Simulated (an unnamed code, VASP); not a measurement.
# Al16Cu32Si63 (rapidly quenched Si57Al14Cu29): VASP beside the unnamed code, part 2 of 2

Wanted: the spread between two codes on one cell, functional and k mesh. The structure shown is the end of the unnamed-code relaxation below.

VASP 6.6.1 and the unnamed code.

So far. Step 3 (VASP: single point, PBE, pair 1): The run ends at a pressure of 1.01 GPa, with forces up to 0.060 eV/Å.

**6. VASP: single point, PBE, pair 2**

Level of this step: PBE; plane waves and PAW (Si, Al, Cu) (VASP).

The same cell, functional, mesh and smearing now go to VASP, with its own data sets.

Contents of INCAR:

```
SYSTEM = Al16Cu32Si63
PREC = Accurate
ENCUT = 600
EDIFF = 1E-06
NELM = 120
ISMEAR = 0
SIGMA = 0.025
LREAL = Auto
ALGO = Normal
GGA = PE
NBANDS = 416
LASPH = .TRUE.
LORBIT = 11
LWAVE = .FALSE.
LCHARG = .FALSE.
ISIF = 2
GGA_COMPAT = .FALSE.
EFERMI = MIDGAP
NCORE = 4
```

Contents of POSCAR:

```
Al16Cu32Si63
1.0
   12.2031600000      0.0401100000      0.1382200000
    0.0393800000     12.1302700000      0.0309700000
    0.1385300000      0.0323500000     11.7052700000
Si Al Cu
63 16 32
Direct
    0.6954700000      0.9046800000      0.3286400000
    0.3577000000      0.5045100000      0.6131600000
    0.4736100000      0.1828800000      0.6937800000
    0.1591700000      0.5091600000      0.6707400000
    0.8553500000      0.7799800000      0.3467700000
    0.6542300000      0.1052400000      0.9704900000
    0.9867000000      0.6199600000      0.1116200000
    0.2356800000      0.7284000000      0.6502500000
    0.3053900000      0.5149200000      0.8214300000
    0.2061200000      0.6374600000      0.0443500000
    0.2464200000      0.9258900000      0.6665800000
    0.4678600000      0.8170600000      0.8246500000
    0.5718700000      0.7258800000      0.3769500000
    0.1896600000      0.8898100000      0.0985900000
    0.0233400000      0.5990600000      0.3983600000
    0.8218000000      0.1722600000      0.3063700000
    0.1796400000      0.3299900000      0.7840200000
    0.4671700000      0.0829200000      0.0513200000
    0.5709900000      0.5331100000      0.4546900000
    0.8887100000      0.6232000000      0.6780300000
    0.7946400000      0.8307100000      0.6884500000
    0.7571800000      0.0317400000      0.6602300000
    0.0738200000      0.9392700000      0.7654600000
    0.4884900000      0.8835300000      0.5701000000
    0.9878200000      0.4229900000      0.1239500000
    0.4983400000      0.0166900000      0.2362300000
    0.8983600000      0.8897800000      0.0935000000
    0.9357300000      0.4161100000      0.5008100000
    0.9758100000      0.7028000000      0.9223300000
    0.5467500000      0.7839900000      0.0116500000
[... 75 atom lines left out ...]
    0.3801500000      0.6676400000      0.9392200000
    0.9940400000      0.0911300000      0.8861800000
    0.0659900000      0.6669700000      0.7378700000
    0.9481600000      0.0692900000      0.6712400000
    0.5614200000      0.8368500000      0.2054300000
    0.7474100000      0.4356100000      0.4277500000
```

Contents of KPOINTS:

```
Automatic mesh
0
Gamma
1 1 1
0 0 0
```

The projector-augmented-wave data sets are Si, Al and Cu (PBE family, release 64).

Started as:

```
mpirun -np 16 vasp_gam
```

Numbers of over 12 decimals in the logs are rounded to 6 here.

The program printed:

```text
[... set-up lines as in an earlier step ...]
 entering main loop
       N       E                     dE             d eps       ncg     rms          rms(c)
DAV:   1     0.809094638079E+04    0.80909E+04   -0.29820E+05   832   0.220E+03
DAV:   2     0.161227039105E+04   -0.64787E+04   -0.61784E+04   832   0.558E+02
DAV:   3    -0.170434854534E+03   -0.17827E+04   -0.16016E+04   840   0.262E+02
DAV:   4    -0.541784647395E+03   -0.37135E+03   -0.32291E+03  1328   0.121E+02
[...]
DAV:  22    -0.501992318774E+03    0.55358E-05   -0.17053E-05   928   0.334E-02    0.384E-02
DAV:  23    -0.501992314982E+03    0.37922E-05   -0.11651E-05   904   0.204E-02    0.249E-02
DAV:  24    -0.501992315761E+03   -0.77909E-06   -0.74257E-06   824   0.111E-02
   1 F= -.50199232E+03 E0= -.50199232E+03  d E =-.133931E-08
```

From OUTCAR (step 6):

```text
  Total        1.0485289      0.7991643      1.7130244    -11.3101986     -0.2792096     -0.1059365
  in kB        0.9696893      0.7390746      1.5842210    -10.4597773     -0.2582156     -0.0979710
  external PRESSURE =       1.0976616 kB  Pullay stress =       0.0000000 kB

 POSITION                                       TOTAL-FORCE (eV/Angst)
 -----------------------------------------------------------------------------------
      8.56808     11.01254      3.97097         0.001323     -0.002380      0.007256
      4.46988      6.15403      7.24227        -0.011023     -0.002539      0.012024
      5.88285      2.25982      8.19201        -0.004882     -0.007075      0.025479
      2.05535      6.20433      7.88896         0.009527     -0.000974      0.033787
     10.51673      9.50689      4.20142        -0.015272     -0.001636     -0.016684
      8.12226      1.33423     11.45353         0.003357     -0.022192     -0.015636
[...]
4.40979      0.93271      4.31343        -0.007019      0.017135     -0.022440
     10.50663      2.71925      8.87679         0.011856     -0.003253      0.021368
     10.56636      6.56543      3.36912         0.021359      0.032025      0.006074
      0.41857     10.27673      2.93684        -0.000645      0.003851     -0.027156
     11.28098      5.08235      8.54800        -0.003496      0.006643     -0.003534
      7.02353      4.75593      8.91353         0.018131      0.009864      0.004733
      9.73859      3.90309      1.58393        -0.002944      0.001597     -0.016934
[...]
-----------------------------------------------------------------------------------
    total drift:                               -0.027168      0.059193     -0.011304

  FREE ENERGIE OF THE ION-ELECTRON SYSTEM (eV)
  ---------------------------------------------------
  free  energy   TOTEN  =      -501.9923157612 eV

  energy  without entropy=     -501.9923157599  energy(sigma->0) =     -501.99231576

[... 1 part as in an earlier step ...]

[... 2 further parts left out ...]
[key lines of the parts left out:]
E-fermi :   7.7788
```

The run ends at a pressure of 0.11 GPa, with forces up to 0.047 eV/Å.

**7. Differences**

What differs besides the data sets and the points named for the pairs above, as far as they apply: the data sets hold 908 valence electrons in the unnamed code (on its PAW soft_1 files) and 652 in VASP. Total energies have different zeros and are not compared.

Both answers:

```tsv
quantity	unnamed code	VASP	difference
pressure (GPa)	0.00	0.11	-0.11
gap on the k mesh (eV)	0.207	0.205	+0.002
```

The largest component of a force difference here is 32 meV/Å. A gap on the mesh is an upper bound, since the band edges may lie between its points. VASP's last cycles still show a density residual of 2e-03, so its state may not be settled.

**8. The unnamed code: relaxation, PBE**

This run makes the geometry at which the two programs are then compared. The cell compared in this pair holds 1749.94 Å³, against 1732.44 Å³ for the pair before.

The structure compared here is the end of the unnamed-code relaxation.

Contents of input.yaml:

```yaml
crystal:
  lattice:
    - [12.32602, -0.08193, 0.13822]
    - [-0.08275, 12.13109, 0.03097]
    - [0.1396, 0.03097, 11.70527]
  atoms:
    - { symbol: Si, position: [0.69663, 0.90411, 0.32951] }
    - { symbol: Si, position: [0.35931, 0.50398, 0.61236] }
    - { symbol: Si, position: [0.47325, 0.18305, 0.69516] }
    - { symbol: Si, position: [0.16046, 0.50856, 0.66967] }
    - { symbol: Si, position: [0.8543, 0.77877, 0.34563] }
    - { symbol: Si, position: [0.65307, 0.10635, 0.97239] }
    - { symbol: Si, position: [0.9873, 0.61889, 0.11038] }
    - { symbol: Si, position: [0.2371, 0.72842, 0.65022] }
    - { symbol: Si, position: [0.30627, 0.51391, 0.82065] }
    - { symbol: Si, position: [0.20667, 0.63605, 0.04418] }
    - { symbol: Si, position: [0.24531, 0.92585, 0.66702] }
    - { symbol: Si, position: [0.46992, 0.81822, 0.82419] }
    - { symbol: Si, position: [0.57107, 0.72588, 0.37764] }
    - { symbol: Si, position: [0.19009, 0.88902, 0.0984] }
    - { symbol: Si, position: [0.02327, 0.5986, 0.39809] }
    - { symbol: Si, position: [0.8213, 0.16991, 0.30717] }
    - { symbol: Si, position: [0.17998, 0.32932, 0.78427] }
    - { symbol: Si, position: [0.46558, 0.08308, 0.05296] }
    - { symbol: Si, position: [0.5714, 0.53277, 0.45444] }
    - { symbol: Si, position: [0.88748, 0.62401, 0.67706] }
    - { symbol: Si, position: [0.79608, 0.83129, 0.68856] }
    - { symbol: Si, position: [0.7561, 0.03127, 0.66183] }
    - { symbol: Si, position: [0.07264, 0.93932, 0.76515] }
    - { symbol: Si, position: [0.48902, 0.88347, 0.57137] }
    - { symbol: Si, position: [0.98806, 0.42206, 0.12428] }
    - { symbol: Si, position: [0.49764, 0.01464, 0.23652] }
    - { symbol: Si, position: [0.89889, 0.88986, 0.09225] }
    - { symbol: Si, position: [0.93495, 0.41665, 0.50174] }
    - { symbol: Si, position: [0.97675, 0.70087, 0.92039] }
    - { symbol: Si, position: [0.54695, 0.78504, 0.01238] }
[... 75 atom lines left out ...]
    - { symbol: Cu, position: [0.38033, 0.66801, 0.93861] }
    - { symbol: Cu, position: [0.99302, 0.08953, 0.8879] }
    - { symbol: Cu, position: [0.06663, 0.66485, 0.73637] }
    - { symbol: Cu, position: [0.94711, 0.07043, 0.67227] }
    - { symbol: Cu, position: [0.56261, 0.83636, 0.2062] }
    - { symbol: Cu, position: [0.74695, 0.43518, 0.42744] }
kpoints:
  mp_grid: { grid: [1, 1, 1] }
hamiltonian:
  xc: pbe
  pseudopotentials: { kind: paw, paw: { folder: soft_1 } }
scf:
  occupations: { method: gaussian, width: 0.025 }
output:
  forces: true
  eigenvalues: true
  stress: true
relax:
  f_tol: 0.05
  max_steps: 70
```

Started as:

```
dft run input.yaml --threads 4 --pin off --max-ram 15872MiB --backend cpu --events-out ev --progress --plain --runs-dir out
```

The program printed:

```text
[...]
Crystal: 111 atoms, lattice volume = 1749.940 Å³
Basis set: ecut = 420 eV, 34215 PW (Γ), exchange–correlation on 180×180×160 points (8 copies of the dense FFT grid, shifted against one another)
Bands: 565, of which v1, the nominal top of the filled ones, is band 454 counted from 1 (453 counted from 0)
Symmetry: 1 space group operations
[...]
k-points: 1
[...]
- { symbol: Cu, position: [0.667738, 0.838904, 0.851762] }
    - { symbol: Cu, position: [0.455764, 0.456133, 0.932697] }
    - { symbol: Cu, position: [0.269616, 0.074488, 0.170963] }
    - { symbol: Cu, position: [0.423709, 0.441033, 0.323660] }
    - { symbol: Cu, position: [0.884322, 0.987353, 0.281741] }
    - { symbol: Cu, position: [0.414579, 0.863983, 0.374777] }
[...]
- { symbol: Cu, position: [0.066571, 0.665768, 0.735915] }
    - { symbol: Cu, position: [0.947542, 0.070933, 0.671674] }
    - { symbol: Cu, position: [0.560525, 0.838325, 0.205818] }
    - { symbol: Cu, position: [0.747767, 0.434519, 0.427430] }
```

The job ended after 2.1 min (4 threads of Arm Neoverse V1, shared host; peak memory 2.8 GiB).

**9. VASP: single point, PBE, pair 3**

The same cell, functional, mesh and smearing now go to VASP, with its own data sets.

INCAR is that of step 6.

Contents of POSCAR:

```
Al16Cu32Si63
1.0
   12.3260200000     -0.0819300000      0.1382200000
   -0.0827500000     12.1310900000      0.0309700000
    0.1396000000      0.0309700000     11.7052700000
Si Al Cu
63 16 32
Direct
    0.6947200000      0.9032600000      0.3303000000
    0.3591900000      0.5041800000      0.6127200000
    0.4740100000      0.1829000000      0.6944100000
    0.1619300000      0.5093000000      0.6706700000
    0.8532700000      0.7803200000      0.3454600000
    0.6518200000      0.1052500000      0.9730300000
    0.9884500000      0.6188300000      0.1106100000
    0.2368900000      0.7291400000      0.6510900000
    0.3071300000      0.5144500000      0.8216900000
    0.2081800000      0.6353700000      0.0449700000
    0.2458800000      0.9269100000      0.6669100000
    0.4707200000      0.8186400000      0.8246600000
    0.5701500000      0.7261500000      0.3769200000
    0.1899700000      0.8891500000      0.0981200000
    0.0234200000      0.5979500000      0.3988000000
    0.8208400000      0.1700300000      0.3070500000
    0.1812000000      0.3296200000      0.7837200000
    0.4652500000      0.0830500000      0.0526500000
    0.5725800000      0.5325400000      0.4543600000
    0.8883900000      0.6233900000      0.6771600000
    0.7952500000      0.8310600000      0.6874700000
    0.7563600000      0.0319600000      0.6623300000
    0.0747300000      0.9403200000      0.7653200000
    0.4894900000      0.8845300000      0.5712300000
    0.9886500000      0.4216800000      0.1232200000
    0.4971500000      0.0163900000      0.2369600000
    0.8985400000      0.8891900000      0.0926800000
    0.9357200000      0.4163500000      0.5011100000
    0.9766500000      0.7010300000      0.9204900000
    0.5469700000      0.7848300000      0.0121700000
[... 75 atom lines left out ...]
    0.3806200000      0.6685500000      0.9391100000
    0.9938600000      0.0916600000      0.8867400000
    0.0665700000      0.6657700000      0.7359200000
    0.9475400000      0.0709300000      0.6716700000
    0.5605200000      0.8383200000      0.2058200000
    0.7477700000      0.4345200000      0.4274300000
```

KPOINTS is that of step 6.

Started as:

```
mpirun -np 16 vasp_gam
```

The program printed:

```text
[... set-up lines as in an earlier step ...]
 entering main loop
       N       E                     dE             d eps       ncg     rms          rms(c)
DAV:   1     0.809160611874E+04    0.80916E+04   -0.29778E+05   832   0.220E+03
DAV:   2     0.161566113027E+04   -0.64759E+04   -0.61826E+04   832   0.557E+02
DAV:   3    -0.177704095507E+03   -0.17934E+04   -0.16057E+04   840   0.262E+02
DAV:   4    -0.541674812586E+03   -0.36397E+03   -0.31721E+03  1320   0.121E+02
[...]
DAV:  22    -0.502044425791E+03    0.51491E-05   -0.18521E-05   952   0.350E-02    0.372E-02
DAV:  23    -0.502044422635E+03    0.31562E-05   -0.13018E-05   920   0.214E-02    0.238E-02
DAV:  24    -0.502044423552E+03   -0.91685E-06   -0.66161E-06   808   0.119E-02
   1 F= -.50204442E+03 E0= -.50204442E+03  d E =-.452544E-07
```

From OUTCAR (step 9):

```text
  Total      -14.0036641     -3.8533393     -4.4955529     -0.5224059     -0.3322745     -0.2949019
  in kB      -12.8212104     -3.5279677     -4.1159535     -0.4782945     -0.3042176     -0.2700007
  external PRESSURE =      -6.8217105 kB  Pullay stress =       0.0000000 kB

 POSITION                                       TOTAL-FORCE (eV/Angst)
 -----------------------------------------------------------------------------------
      8.53450     10.91084      3.99025        -0.016485     -0.011376      0.020043
      4.47120      6.10580      7.23731         0.008708     -0.006086      0.020885
      5.92446      2.20145      8.19944        -0.023638     -0.011325      0.019486
      2.04743      6.18587      7.88853         0.007171     -0.005832      0.027936
[...]
4.45233      0.89431      4.29796        -0.016891      0.019192      0.004150
     10.55850      2.60049      8.89600         0.026259      0.008670      0.026896
     10.62349      6.43566      3.36105         0.017880      0.020459      0.007910
      0.30447     10.26809      2.93479        -0.002938     -0.000953     -0.011261
     11.32781      4.98117      8.54341         0.021255     -0.003187      0.001828
      7.06221      4.68108      8.91147         0.022284      0.017156     -0.005113
      9.77041      3.81817      1.58951         0.003868      0.000818     -0.025073
      2.53574      9.43767     10.28285         0.002598      0.002989     -0.004043
      4.40440      9.63929      1.95933        -0.009372     -0.013208     -0.003621
[...]
-----------------------------------------------------------------------------------
    total drift:                               -0.001291      0.007771      0.005143

  FREE ENERGIE OF THE ION-ELECTRON SYSTEM (eV)
  ---------------------------------------------------
  free  energy   TOTEN  =      -502.0444235516 eV

  energy  without entropy=     -502.0444235063  energy(sigma->0) =     -502.04442353

[... 1 part as in an earlier step ...]

[... 2 further parts left out ...]
[key lines of the parts left out:]
E-fermi :   7.6571
```

The run ends at a pressure of -0.68 GPa, with forces up to 0.047 eV/Å.

**10. Side by side**

What differs besides the data sets and the points named for the pairs above, as far as they apply: the data sets hold 908 valence electrons in the unnamed code (on its PAW soft_1 files) and 652 in VASP. Total energies have different zeros and are not compared.

The two programs side by side:

```tsv
quantity	unnamed code	VASP	difference
pressure (GPa)	-0.81	-0.68	-0.13
gap on the k mesh (eV)	0.183	0.183	0.000
```

The largest component of a force difference here is 31 meV/Å. A gap on the mesh is an upper bound, since the band edges may lie between its points. VASP's last cycles still show a density residual of 2e-03, so its state may not be settled.

**11. Summary of results**

```yaml
difference_in_gap_on_the_k_mesh_single_point_pbe_pair_1: -2.0e-5 eV
r_m_s_force_difference_single_point_pbe_pair_1: 10 meV/Å
difference_in_gap_on_the_k_mesh_single_point_pbe_pair_2: 0.0015 eV
r_m_s_force_difference_single_point_pbe_pair_2: 10 meV/Å
difference_in_gap_on_the_k_mesh_single_point_pbe_pair_3: 4.7e-4 eV
r_m_s_force_difference_single_point_pbe_pair_3: 10 meV/Å
```

In words: The r.m.s. force difference is 10 meV/Å (single point, PBE, pair 1), within the 12 meV/Å picked in this series as the mark of a large difference. The data sets hold unlike numbers of valence electrons (908 in the unnamed code and 652 in VASP), so part of the differences may come from the potentials. 3 further pairs of this series are not shown here. Such differences can come from data sets, numerical settings and the points named under the comparisons, not from the functional's error against experiment.

[Lines on the potential files, build, host, timing and source positions are cut from VASP's logs without a mark.]

[Logs are printed without paths, hosts, clocks, repeated set-up lines and the standing remarks that a program may print on its own settings, such as how far it seeks lower states.]

[Hosts, paths, dates, database ids (printed as entryN), source tags and the programs' standing remarks are cut or masked in the printed files.]

[VASP runs that did not converge can be left out without a line of their own.]
